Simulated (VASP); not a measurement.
# WN₂H₂F₂: constrained RPA: how the levels kept from screening move one pair's Coulomb integrals

WN₂H₂F₂, molecule in box, 7 atoms in the cell. PBE, constrained RPA for the effective Coulomb interaction; PAW potentials N_GW, W_sv_GW, F_GW, H_GW (PBE set).

Room added around the molecule (Å): 8; Target states: HOMO and LUMO; Empty bands asked for: 409; Cutoff of the response function (eV): 80.

## Input

INCAR.step1:
```
SYSTEM = H2WN2F2
ALGO = Normal
EDIFF = 1E-7
ENCUT = 490
GGA = PE
ISMEAR = -1
LASPH = .TRUE.
LCHARG = .FALSE.
LWAVE = .TRUE.
NELM = 150
PREC = Accurate
SIGMA = 0.02
```

INCAR.step2, as INCAR.step1 but for:
```
- NELM = 150
+ LOPTICS = .TRUE.
+ NBANDS = 429
+ NELM = 40
+ NELMIN = 12
```

INCAR.step3:
```
SYSTEM = H2WN2F2
ALGO = CRPA
ENCUT = 490
ENCUTGW = 80
GGA = PE
ISMEAR = -1
LASPH = .TRUE.
LCHARG = .FALSE.
LOCALIZED_BASIS = BLOCH
LWAVE = .FALSE.
NBANDS = 432
NTARGET_STATES = 20 21
PREC = Accurate
PRECFOCK = Fast
SIGMA = 0.02
```

INCAR.step4, as INCAR.step3 but for:
```
+ NCRPA_BANDS = 20 21
```

INCAR.step5 to INCAR.step6 change the same tag again: NCRPA_BANDS = 19 20 21 22, 18 19 20 21 22 23.

KPOINTS:
```
k-points
0
Gamma
  1 1 1
```

POSCAR:
```
H2WN2F2
1.0
   11.3700000000      0.0000000000      0.0000000000
    0.0000000000     10.7300000000      0.0000000000
    0.0000000000      0.0000000000     11.1500000000
N W F H
2 1 2 2
Direct
    0.3876385200      0.5429683100      0.5599506800
    0.6056772200      0.4141146400      0.5357444000
    0.4928100300      0.4892124900      0.4592421500
    0.4208311300      0.3728564800      0.3585605400
    0.5570316600      0.6271435200      0.3807757800
    0.3516226900      0.5569384900      0.6414394600
    0.6483773100      0.3815703700      0.6084977600
```

Commands (each step's output is kept before the next begins):
```
cat potpaw_PBE.64/N_GW/POTCAR potpaw_PBE.64/W_sv_GW/POTCAR potpaw_PBE.64/F_GW/POTCAR potpaw_PBE.64/H_GW/POTCAR > POTCAR
cp INCAR.step1 INCAR
mpirun -np 4 vasp_std > vasp.out
cp INCAR.step2 INCAR
mpirun -np 4 vasp_std > vasp.out
cp INCAR.step3 INCAR
mpirun -np 4 vasp_std > vasp.out
rm WFULL*.tmp
cp INCAR.step4 INCAR
mpirun -np 4 vasp_std > vasp.out
rm WFULL*.tmp
cp INCAR.step5 INCAR
mpirun -np 4 vasp_std > vasp.out
rm WFULL*.tmp
cp INCAR.step6 INCAR
mpirun -np 4 vasp_std > vasp.out
```

## Result

- Smallest screened Coulomb mean in the table (eV): 6.98
- Largest (eV): 7.01

The same integrals with different levels kept from screening:

| Transitions left out of the screening | Number of target states | Screened Coulomb mean (eV) | Screened exchange between states (eV) | Bare exchange between states (eV) |
|---|---|---|---|---|
| nothing | 2 | 6.98 | 0.22 | 0.70 |
| HOMO and LUMO (bands 20 to 21) | 2 | 6.98 | 0.25 | 0.70 |
| HOMO-1 to LUMO+1 (bands 19 to 22) | 2 | 6.99 | 0.28 | 0.70 |
| HOMO-2 to LUMO+2 (bands 18 to 23) | 2 | 7.01 | 0.32 | 0.70 |

Target levels:

| Band | Energy (eV) | Occupation |
|---|---|---|
| 20 | -6.51 | 1.00 |
| 21 | -2.08 | 0.00 |

VASP 6.6.1 took 323 s on 4 cores (Intel Xeon Platinum 8488C (Sapphire Rapids)), a shared host.
